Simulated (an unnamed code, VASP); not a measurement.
**HfAs3 in VASP and in the unnamed code**

```
Hf As
1.0
    -2.77250    2.77250    2.77250
     2.77250   -2.77250    2.77250
     2.77250    2.77250   -2.77250
Hf As
1 3
Cartesian
  0.0000 0.0000 0.0000
  2.7725 0.0000 0.0000
  0.0000 2.7725 0.0000
  0.0000 0.0000 2.7725
```

Alike in both runs: task relaxation of cell and atoms; functional PBE; k mesh 12 × 12 × 12; occupations gaussian, width 0.1 eV; no spin polarisation.

|  | VASP | unnamed code |
| --- | --- | --- |
| version | VASP 6.6.1 | unnamed code |
| potentials or method | VASP PAW PBE potentials, release 64 (Hf_pv, As) | scalar-relativistic, plane waves, PAW |
| plane-wave cutoff (eV) | 600 | 420 |
| valence electrons in the cell | 25 | 71 |

|  | VASP | unnamed code | unnamed code less VASP |
| --- | --- | --- | --- |
| gap on the k mesh at the Fermi level, each at its own relaxed structure (eV) | none | none | - |
| relaxed volume (Å³/atom) | 21.19 | 21.22 | +0.030 |
| relaxed cell length with the largest relative difference (Å) | 4.793 | 4.795 | +0.0022 |

A gap of «none» marks a metal or a gap that the smearing closes. The two sets of potentials don't hold the same shells in valence.

Spin-orbit coupling is left out, which matters for the levels of Hf.

Cost of the runs:

- unnamed code: 63 s of wall time on 1 thread of an Arm Neoverse V2, started by `dft run input.yaml --threads 1 --pin off --max-ram 2048MiB --backend cpu --events-out ev --progress --plain --runs-dir out`.

Each time is that of a single run on a shared host, so it is rough. The unnamed code's time covers its whole relaxation, of 4 steps. The unnamed code was a development build.
